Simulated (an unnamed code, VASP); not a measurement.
# Cross-check of Cd2TeO (CuAu-ordered zincblende type (invented)) between VASP and the unnamed code

Aim: how closely do two programs agree when they are given the same cell, functional and k mesh? The cell is generated by rule, not measured, and may not be a known phase. The cell is taken from a series of runs on this material, whose earlier steps may have relaxed, scaled, displaced or heated it; both programs get it as it stands.

Calculated with the unnamed code; plane waves, with VASP 6.6.1 beside it; PBE.

### Step 1. Starting point

It takes space group P-4m2 (No. 115, tetragonal). The conventional cell has a = 4.131 Å, b = 4.131 Å, c = 5.842 Å, α = 90.00°, β = 90.00°, γ = 90.00°. Nearest to O lie 4 Cd at 2.53 Å. Nearest to Te lie 4 Cd at 2.53 Å. Nearest to Cd lie 2 Te at 2.53 Å and 2 O at 2.53 Å. Farther neighbours and most contacts between anions are not listed.

### Step 2. The unnamed code: relaxation of cell and atoms, PBE, pair 1

The unnamed code runs on its default PAW (the set named soft_2) files.

The relaxed volume is the usual yardstick between codes: in a stiff, nearly cubic crystal its relative difference is about their pressure difference at one cell divided by the bulk modulus.

The input, input.yaml:

```yaml
crystal:
  lattice:
    - [4.13066, 0.0, 0.0]
    - [0.0, 4.13066, 0.0]
    - [0.0, 0.0, 5.84163]
  atoms:
    - { symbol: O, position: [0.0, 0.0, 0.0] }
    - { symbol: Te, position: [0.5, 0.5, 0.5] }
    - { symbol: Cd, position: [0.0, 0.5, 0.25] }
    - { symbol: Cd, position: [0.5, 0.0, 0.75] }
kpoints:
  mp_grid: { grid: [6, 6, 4] }
hamiltonian:
  xc: pbe
scf:
  occupations: { method: gaussian, width: 0.1 }
output:
  forces: true
  stress: true
  eigenvalues: true
relax:
  adjacent_minimum: "off"
  f_tol: 0.05
  max_steps: 80
  cell: { stress_tol: 0.5 }
```

Started as:

```bash
> dft run input.yaml --threads 2 --pin off --max-ram 5120MiB --backend cpu --events-out ev --progress --plain --runs-dir out
```

Numbers of over 12 decimals in the logs are rounded to 6 here.

Output:

```text
The last accepted step is kept in <dir> (removed where the run ends without a failure and the disk answers)
Engine: dft, x86_64-unknown-linux-gnu
Pseudopotentials: kind: paw
Pseudopotential: O, paw, valence charge 6, recommended cutoff 420 eV (normal), O.paw
Pseudopotential: Te, paw, valence charge 16, recommended cutoff 420 eV (normal), Te.paw
Pseudopotential: Cd, paw, valence charge 20, recommended cutoff 420 eV (normal), Cd.paw
Functional definition: PBE
  parameter kappa = 0.804
  parameter beta = 0.066725
  exchange = pbe_x(kappa = kappa, mu = beta*pi^2/3)
  correlation = pbe_c(beta = beta)
Crystal: 4 atoms, lattice volume = 99.672 Å³
Basis set: ecut = 420 eV, 1923 PW (Γ), exchange–correlation on 60×60×80 points (8 copies of the dense FFT grid, shifted against one another)
Bands: 38, of which v1, the nominal top of the filled ones, is band 31 counted from 1 (30 counted from 0)
Symmetry: 8 space group operations
Space group: P-4m2 (ITA 115), of the structure as read, at distance tolerance 4.6e-5 Å
k-points: 30 of 144 (time reversal used)
Non-local potential: O, projectors of the file, l = 0: 2, l = 1: 2, l = 2: 1
Non-local potential: Te, projectors of the file, l = 0: 2, l = 1: 2, l = 2: 2, l = 3: 2
Non-local potential: Cd, projectors of the file, l = 0: 3, l = 1: 2, l = 2: 2, l = 3: 1
PAW form: soft (Blöchl's): semilocal exchange-correlation on the pseudo side does not see the compensation charge
PAW one-centre angular grid: O, 110 points (default); XC on 64 Gauss nodes
PAW one-centre angular grid: Te, 590 points (default); XC on 64 Gauss nodes
PAW one-centre angular grid: Cd, 590 points (default); XC on 64 Gauss nodes
Initial density: superposition of atomic densities (neutral atoms: chi_scale 0, normalization atom), corrected by the library's trained network
Initial wavefunctions: pseudopotential atomic-orbital guess
Functional: x = pbe(κ = 0.804, μ = 0.219515), c = pbe(β = 0.066725)
SCF iter   1: F=—  HF=-24054.476409 eV  |F-HF|=—  |Δ(HF+E_count)|=         —  Δρ=1.98e-3  dr2=4.82e-3  ethr=1.77e-3  ⟨swp⟩=6.8  Hψ=4887  notcnv=0  defer=3
preconditioner: auto → Resta (q_TF=auto, 2.521 Å⁻¹)  ε∞=4.4  [insulator: Δε(μ)=0.336 eV  Ē_g=12.137 eV  σ=0.100 eV  W_gap=0.98  n_scr=28 (ndim 8)  ℏωp=22.3 eV  f_vac=0.170  D(μ)=0.02/eV (n_scr^D=0)  ε∞_Penn≈4.4]
SCF iter   2: F=—  HF=-24054.477699 eV  |F-HF|=—  |Δ(HF+E_count)|=   1.29e-3  Δρ=1.82e-3  dr2=3.46e-3  ethr=7.78e-6  ⟨swp⟩=2.0  Hψ=1920  notcnv=0  defer=3
SCF iter   3: F=—  HF=-24054.477400 eV  |F-HF|=—  |Δ(HF+E_count)|=   2.99e-4  Δρ=6.53e-4  dr2=6.57e-4  ethr=5.59e-6  ⟨swp⟩=2.0  Hψ=1621  notcnv=0  defer=3
SCF iter   4: F=—  HF=-24054.477595 eV  |F-HF|=—  |Δ(HF+E_count)|=   1.95e-4  Δρ=2.95e-4  dr2=1.62e-4  ethr=1.06e-6  ⟨swp⟩=2.6  Hψ=1649  notcnv=0  defer=3
SCF iter   5: F=—  HF=-24054.477662 eV  |F-HF|=—  |Δ(HF+E_count)|=   6.68e-5  Δρ=1.74e-4  dr2=3.95e-5  ethr=2.61e-7  ⟨swp⟩=2.0  Hψ=1596  notcnv=0  defer=3
SCF iter   6: F=—  HF=-24054.477637 eV  |F-HF|=—  |Δ(HF+E_count)|=   2.51e-5  Δρ=4.99e-5  dr2=3.16e-6  ethr=6.37e-8  ⟨swp⟩=2.2  Hψ=1562  notcnv=0  defer=3
SCF iter   7: F=—  HF=-24054.477639 eV  |F-HF|=—  |Δ(HF+E_count)|=   2.56e-6  Δρ=1.92e-5  dr2=4.46e-7  ethr=5.10e-9  ⟨swp⟩=2.0  Hψ=1591  notcnv=0  defer=3
SCF iter   8: F=-24054.477640 eV  HF=-24054.477640 eV  |F-HF|=6.45e-9  |Δ(HF+E_count)|=   3.72e-7  Δρ=6.86e-6  dr2=5.59e-8  ethr=1.61e-10  ⟨swp⟩=9.5  Hψ=5424  notcnv=0
SCF 1 converged in 8 iterations: F = -24054.477640 eV  dr2 = 5.59e-8
  greatest PAW one-centre occupation: 1.000 electrons in one spin orbital (limit 2), on the Cd atom at site 3 (counted from 0), in its partial waves of l = 0
relax step   1: F+E_penalty+E_count = -24054.47763951 eV  Δ(F+E_penalty+E_count) = +0.000e0 eV  max|allowed force component| = 3.801e0 eV/Å  Δτ_max = 0.0000 Å  P = +7.138 GPa  Ω = 99.672 Å³  (8 SCF iters, dr2 threshold 1.00e-7 eV, accepted)
[...]
relax step   4: F+E_penalty+E_count = -24056.05305617 eV  Δ(F+E_penalty+E_count) = -1.898e-2 eV  max|allowed force component| = 6.822e-2 eV/Å  Δτ_max = 0.0416 Å  P = +0.243 GPa  Ω = 99.704 Å³  energy of the carried Pulay correction = -3.343e-5 eV  (6 SCF iters, dr2 threshold 4.00e-7 eV, accepted)
[...]
relax step   5: F+E_penalty+E_count = -24056.05774673 eV  Δ(F+E_penalty+E_count) = -4.691e-3 eV  max|allowed force component| = 8.531e-3 eV/Å  Δτ_max = 0.0140 Å  P = -0.060 GPa  Ω = 100.112 Å³  energy of the carried Pulay correction = -4.544e-4 eV  (5 SCF iters, dr2 threshold 2.91e-7 eV, accepted)
[...]
relax step   6: F+E_penalty+E_count = -24056.06249790 eV  Δ(F+E_penalty+E_count) = -4.751e-3 eV  max|allowed force component| = 2.621e-2 eV/Å  Δτ_max = 0.0165 Å  P = -0.114 GPa  Ω = 99.985 Å³  energy of the carried Pulay correction = -3.233e-4 eV  (7 SCF iters, accepted)
[...]
relax step   7: F+E_penalty+E_count = -24056.06269921 eV  Δ(F+E_penalty+E_count) = -2.013e-4 eV  max|allowed force component| = 2.635e-2 eV/Å  Δτ_max = 0.0000 Å  P = -0.113 GPa  Ω = 99.985 Å³  stress off target by 3.12e-1 GPa  SCF on the basis re-selected at this cell (its energy is not comparable with the rows above)  (5 SCF iters)
basis re-selected at this cell: Δ(F+E_penalty+E_count) = -2.013e-4 eV, ΔP = +0.001 GPa vs the last step (what re-selecting the basis moved, of the pressure what is left beyond the Pulay correction that the steps carried, after the strain that the cell walked since its last selection, with what the two solves' SCF thresholds leave and, on support functions, any second-order correction that the steps lacked; it is no m [...]
SCF converged after 5 iterations
Free energy (F): -24056.062699 eV
Harris-Foulkes:  -24056.062699 eV  (|F-HF|=7.79e-10)
Internal energy: -24056.056301 eV  (E = F + TS)
E sigma→0 (E₀):  -24056.059500 eV
Entropy (-TS):   -0.006398 eV (-1.600 meV/atom)
Fermi energy:    8.485669 eV
--- Per-component energies (eV) ---
  E_band       = -1246.986555
  E_kinetic    = 1361.819620
  E_local      = -9104.949386  (includes V_loc(G=0)·N_el)
  E_nonlocal   = -193.663741
  E_hartree    = 4413.485370
  E_xc         = -549.912059
  E_vxc        = -639.296345  (∫ρ·V_xc dr)
  E_paw        = -12987.922586  (= ΣΔE_a)
  E_vpaw       = -1497.869076  (= ΣTr[D̂ρ^β])
  E_aug_tail   = 0.002177  (compensation charges beyond the density's cutoff)
  E_ewald      = -6994.915697
  E_smearing   = -0.006398  (= −TS)
  E_closure    = -0.000000  (closes the sum)
  Σ components = -24056.062699   (vs F -24056.062699, Δ=0.00e0)
--- Forces (eV/Å), atoms counted from 1 ---
  atom   1  O      0.00000000     0.00000000     0.00000000
  atom   2  Te     0.00000000    -0.00000000     0.00000000
  atom   3  Cd    -0.00000000    -0.00000000     0.02634783
  atom   4  Cd    -0.00000000    -0.00000000    -0.02634783
  max |Σ_I F_I| component: 7.98e-17 eV/Å
--- Stress (GPa, compression-positive) ---
       -0.013214      -0.000000      -0.000000
       -0.000000      -0.013214       0.000000
       -0.000000       0.000000      -0.312199
  P = ⅓ Tr σ = -0.1129 GPa (-1.129 kbar)
--- Band table (eV; the first three rows and the last of 30) ---
  k-point 0: bands = [... 27 lower, 5.7078, 7.2480, 7.6174, 8.3194, 8.3194, 12.2493, 12.2763, 15.3366, ... 3 higher]
  k-point 1: bands = [... 27 lower, 5.7954, 6.5722, 8.2483, 8.2483, 8.9461, 12.1754, 12.4657, 14.3077, ... 3 higher]
  k-point 2: bands = [... 27 lower, 5.8887, 6.3176, 8.1700, 8.1700, 10.3739, 11.5427, 12.8474, 13.4094, ... 3 higher]
  k-point 29: bands = [... 27 lower, 5.6898, 5.8290, 5.9713, 5.9713, 11.6284, 11.6284, 12.6177, 13.8169, ... 3 higher]
--- Relaxed structure (6 steps of the walk, 6 accepted, 1 SCFs on fresh bases) ---
  F+E_penalty+E_count = -24056.06269921 eV   max|allowed force component| = 2.635e-2 eV/Å   (the final SCF, on the basis selected at the relaxed cell)
  cell:  # Å, volume = 99.9851 Å³
    - [4.164988, 0, 0]
    - [0, 4.164988, 0.0]
    - [0, 0.0, 5.763784]
  atoms:
    - { symbol: O, position: [0, 0, 0.0] }
    - { symbol: Te, position: [0.5, 0.5, 0.500000] }
    - { symbol: Cd, position: [0, 0.5, 0.170502] }
    - { symbol: Cd, position: [0.5, 0, 0.829498] }
```

The job ended after 36 s (2 threads of Intel Xeon Platinum 8259CL at 2.50GHz (Skylake/Cascade Lake), shared host; peak memory 0.48 GiB).

### Step 3. VASP: relaxation of cell and atoms, PBE, pair 1

The same cell, functional, mesh and smearing now go to VASP, with its own data sets.

Lines of VASP's logs that name or quote its potential files are left out.

The input, INCAR:

```
SYSTEM = Cd2TeO
PREC = Accurate
ENCUT = 600
EDIFF = 1E-07
NELM = 120
ISMEAR = 0
SIGMA = 0.1
LREAL = .FALSE.
ALGO = Normal
GGA = PE
NBANDS = 24
LORBIT = 11
LWAVE = .FALSE.
LCHARG = .FALSE.
ISIF = 3
IBRION = 2
NSW = 80
EDIFFG = -0.005
LASPH = .TRUE.
GGA_COMPAT = .FALSE.
NELMIN = 4
KPAR = 2
```

The input, POSCAR:

```
Cd2TeO
1.0
    4.1306600000      0.0000000000      0.0000000000
    0.0000000000      4.1306600000      0.0000000000
    0.0000000000      0.0000000000      5.8416300000
O Te Cd
1 1 2
Direct
    0.0000000000      0.0000000000      0.0000000000
    0.5000000000      0.5000000000      0.5000000000
    0.0000000000      0.5000000000      0.2500000856
    0.5000000000      0.0000000000      0.7499999144
```

The input, KPOINTS:

```
Automatic mesh
0
Gamma
6 6 4
0 0 0
```

Potentials, in the order of the species: O, Te and Cd (PBE family, release 64).

Started as:

```bash
> mpirun -np 2 vasp_std
```

Output:

```text
[banner, memory and clock lines left out]
running    2 mpi-ranks, on    1 nodes
 distrk:  each k-point on    1 cores,    2 groups
 distr:  one band on    1 cores,    1 groups

 POSCAR found type information on POSCAR O TeCd
 POSCAR found :  3 types and       4 ions
 LDA part: xc-table for (Slater+PW92), standard interpolation
 POSCAR, INCAR and KPOINTS ok, starting setup
 FFT: planning ... GRIDC
 FFT: planning ... GRID_SOFT
 FFT: planning ... GRID
 WAVECAR not read
 entering main loop
       N       E                     dE             d eps       ncg     rms          rms(c)
DAV:   1     0.253749385719E+03    0.25375E+03   -0.18563E+04  1440   0.153E+03
DAV:   2    -0.282957473377E+00   -0.25403E+03   -0.24437E+03  1648   0.349E+02
DAV:   3    -0.135139285620E+02   -0.13231E+02   -0.13137E+02  1736   0.793E+01
DAV:   4    -0.136309968631E+02   -0.11707E+00   -0.11705E+00  1784   0.707E+00
DAV:   5    -0.136318462699E+02   -0.84941E-03   -0.84937E-03  1832   0.537E-01    0.137E+01
DAV:   6    -0.109589313568E+02    0.26729E+01   -0.15374E+01  1880   0.369E+01    0.118E+01
DAV:   7    -0.103386664764E+02    0.62026E+00   -0.55901E+00  1528   0.107E+01    0.615E+00
DAV:   8    -0.102624625212E+02    0.76204E-01   -0.69568E-01  1472   0.514E+00    0.132E+00
DAV:   9    -0.102487538723E+02    0.13709E-01   -0.99898E-02  1664   0.230E+00    0.419E-01
DAV:  10    -0.102487380284E+02    0.15844E-04   -0.47333E-03  1504   0.426E-01    0.180E-01
DAV:  11    -0.102492499883E+02   -0.51196E-03   -0.99228E-04  1536   0.169E-01    0.695E-02
DAV:  12    -0.102492160679E+02    0.33920E-04   -0.32083E-04  1752   0.912E-02    0.285E-02
DAV:  13    -0.102492424969E+02   -0.26429E-04   -0.79102E-05  1456   0.451E-02    0.177E-02
DAV:  14    -0.102492419891E+02    0.50781E-06   -0.25821E-05  1872   0.321E-02    0.997E-03
DAV:  15    -0.102492420101E+02   -0.21006E-07   -0.13042E-06  1480   0.651E-03    0.932E-03
DAV:  16    -0.102492414240E+02    0.58603E-06   -0.43248E-06  1504   0.109E-02    0.188E-03
DAV:  17    -0.102492414500E+02   -0.25909E-07   -0.39197E-07  1376   0.336E-03
   1 F= -.10249241E+02 E0= -.10249199E+02  d E =-.102492E+02
[... from here on, the cycles between the ionic steps are left out ...]
   2 F= -.11210302E+02 E0= -.11209485E+02  d E =-.961060E+00
  10 F= -.11834811E+02 E0= -.11831698E+02  d E =-.106510E-02
  11 F= -.11835459E+02 E0= -.11832496E+02  d E =-.647941E-03
  12 F= -.11835988E+02 E0= -.11833242E+02  d E =-.117664E-02
  13 F= -.11836079E+02 E0= -.11833852E+02  d E =-.126791E-02
  14 F= -.11836181E+02 E0= -.11833715E+02  d E =-.136956E-02
  15 F= -.11836561E+02 E0= -.11834326E+02  d E =-.379765E-03
  16 F= -.11836819E+02 E0= -.11834885E+02  d E =-.637869E-03
  17 F= -.11836849E+02 E0= -.11835053E+02  d E =-.668084E-03
  18 F= -.11836861E+02 E0= -.11835067E+02  d E =-.118409E-04
 ZBRENT: can't locate minimum, use default step
 trial-energy change:   -0.000012  1 .order   -0.000012   -0.000013   -0.000011
 step:   3.0037(harm=  4.6024)  dis= 0.00217  next Energy=   -11.836889 (dE=-0.396E-04)
 bond charge predicted
       N       E                     dE             d eps       ncg     rms          rms(c)
DAV:   1    -0.118369452689E+02   -0.84382E-04   -0.58108E-02  1448   0.146E+00    0.650E-02
DAV:   2    -0.118369081655E+02    0.37103E-04   -0.45272E-04  1720   0.173E-01    0.340E-02
DAV:   3    -0.118368918092E+02    0.16356E-04   -0.43211E-05  1744   0.520E-02    0.214E-02
DAV:   4    -0.118368838337E+02    0.79755E-05   -0.10413E-05  1520   0.276E-02    0.963E-03
DAV:   5    -0.118368829812E+02    0.85243E-06   -0.21453E-06  1656   0.119E-02    0.360E-03
DAV:   6    -0.118368829423E+02    0.38923E-07   -0.23294E-07  1144   0.379E-03
  19 F= -.11836883E+02 E0= -.11835094E+02  d E =-.339083E-04
 curvature:  -3.15 expect dE=-0.404E-05 dE for cont linesearch -0.333E-05
 trial: gam=-0.18894 g(F)=  0.128E-05 g(S)=  0.901E-08 ort = 0.549E-05 (trialstep = 0.120E+01)
 search vector abs. value=  0.227E-06
 reached required accuracy - stopping structural energy minimisation
```

OUTCAR, selected parts (step 3):

```text
ion  position               nearest neighbor table
   1  0.000  0.000  0.000-   3 2.53   4 2.53   3 2.53   4 2.53
   2  0.500  0.500  0.500-   3 2.53   4 2.53   4 2.53   3 2.53
   3  0.000  0.500  0.250-   2 2.53   2 2.53   1 2.53   1 2.53
   4  0.500  0.000  0.750-   2 2.53   2 2.53   1 2.53   1 2.53

  LATTYP: Found a simple tetragonal cell.
 ALAT       =     4.1306600000
 C/A-ratio  =     1.4142122566

 Subroutine GETGRP returns: Found  8 space group operations
 (whereof  8 operations were pure point group operations)

The static configuration has the point symmetry D_2d.

 Found     30 irreducible k-points:

   k-points           NKPTS =     30   k-points in BZ     NKDIM =     30   number of bands    NBANDS=     24

   dimension x,y,z NGX =    36 NGY =   36 NGZ =   48
   dimension x,y,z NGXF=    72 NGYF=   72 NGZF=   96

   ENCUT  =  600.0 eV  44.10 Ry    6.64 a.u.   8.25  8.25 11.67*2*pi/ulx,y,z

   NELECT =      36.0000    total number of electrons

 k-points in reciprocal lattice and weights: Automatic mesh
   0.00000000  0.00000000  0.00000000       0.007
   0.16666667  0.00000000  0.00000000       0.028
   0.33333333  0.00000000  0.00000000       0.028
   0.50000000  0.00000000  0.00000000       0.014
   0.16666667  0.16666667  0.00000000       0.028
   0.33333333  0.16666667  0.00000000       0.056
   0.50000000  0.16666667  0.00000000       0.028
   0.33333333  0.33333333  0.00000000       0.028
   0.50000000  0.33333333  0.00000000       0.028
[...]
0.50000000  0.33333333  0.50000000       0.028
   0.50000000  0.50000000  0.50000000       0.007

 average (electrostatic) potential at core
       1 -72.6402       2 -91.5346       3 -39.1203       4 -39.1203

 E-fermi :   2.1527

 k-point     1 :       0.0000    0.0000    0.0000
  band No.  band energies     occupation
    ...
     15      -0.5642      2.00000
     16       1.0264      2.00000
     17       1.4037      2.00000
     18       1.9802      1.98526
     19       1.9802      1.98526
     20       5.7836      0.00000
     21       5.9404      0.00000
     22       9.0327      0.00000
     23       9.0327      0.00000
     24       9.1303      0.00000

 k-point     2 :       0.1667    0.0000    0.0000
  band No.  band energies     occupation
    ...
     14      -0.9315      2.00000
     15      -0.4608      2.00000
     16       0.5362      2.00000
     17       1.2132      2.00000
     18       1.9883      1.97993
     19       2.2275      0.29009
     20       5.9500      0.00000
     21       6.6842      0.00000
     22       8.2465      0.00000
     23       8.5653      0.00000
    ...

 k-point     3 :       0.3333    0.0000    0.0000
  band No.  band energies     occupation
    ...
     14      -1.2083      2.00000
     15      -0.3376      2.00000
     16      -0.2440      2.00000
     17       0.6763      2.00000
     18       1.9987      1.97058
     19       3.2402      0.00000
     20       5.6691      0.00000
     21       6.6031      0.00000
     22       7.0940      0.00000
     23       9.1669      0.00000
    ...

  Total       -0.0000605     -0.0000605      0.0008601      0.0000000      0.0000000      0.0000000
  in kB       -0.0009693     -0.0009693      0.0137694      0.0000000      0.0000000      0.0000000
  external PRESSURE =       0.0039436 kB  Pullay stress =       0.0000000 kB

  energy-cutoff  :      600.00
  volume of cell :      100.07
      direct lattice vectors                 reciprocal lattice vectors
     4.209358209  0.000000000  0.000000000     0.237565907 -0.000000000  0.000000000
    -0.000000000  4.209358209  0.000000000     0.000000000  0.237565907 -0.000000000
    -0.000000000  0.000000000  5.647935549    -0.000000000 -0.000000000  0.177055845

 POSITION                                       TOTAL-FORCE (eV/Angst)
 -----------------------------------------------------------------------------------
     -0.00000      4.20936      5.64794         0.000000     -0.000000      0.000000
      2.10468      2.10468      2.82397         0.000000     -0.000000      0.000000
     -0.00000      2.10468      0.96070        -0.000000      0.000000      0.003636
      2.10468      0.00000      4.68724         0.000000     -0.000000     -0.003636
 -----------------------------------------------------------------------------------
    total drift:                                0.000000      0.000000     -0.000000

  FREE ENERGIE OF THE ION-ELECTRON SYSTEM (eV)
  ---------------------------------------------------
  free  energy   TOTEN  =       -11.8368829423 eV

  energy  without entropy=      -11.8333042043  energy(sigma->0) =      -11.83509357

 reached required accuracy - stopping structural energy minimisation

 total charge
# of ion       s       p       d       tot
------------------------------------------
    1        1.566   3.303   0.000   4.869
    2        1.359   2.062   0.020   3.442
    3        0.414   0.262   9.571  10.247
    4        0.414   0.262   9.571  10.247
--------------------------------------------------
tot          3.753   5.890  19.162  28.805

[... 3 further parts left out ...]
```

The run keeps the 8 symmetry operations of its start, so it cannot find a distortion of lower symmetry.

### Step 4. Differences

Known differences besides the potentials themselves: the data sets hold 62 valence electrons in the unnamed code (on its default PAW (the set named soft_2) files) and 36 in VASP; the cutoff is 420 eV in the unnamed code and 600 eV in VASP; the unnamed code adds a Pulay correction to the stress that steers its cell, VASP none. Total energies have different zeros and are not compared.

Both answers:

```tsv
quantity	unnamed code	VASP	difference
volume (Å³)	99.99	100.07	-0.09 %
edge a after relaxation, in the typed setting (Å)	4.165	4.209	-1.05 %
edge c after relaxation, in the typed setting (Å)	5.764	5.648	+2.05 %
```

(Part 1 of 2 ends here.)

[Lines on the potential files, build, host, timing and source positions are cut from VASP's logs without a mark.]

[Logs are printed without paths, hosts, clocks, repeated set-up lines and the standing remarks that a program may print on its own settings, such as how far it seeks lower states.]

[Hosts, paths, dates, database ids (printed as entryN), source tags and the programs' standing remarks are cut or masked in the printed files.]

[VASP runs that did not converge can be left out without a line of their own.]
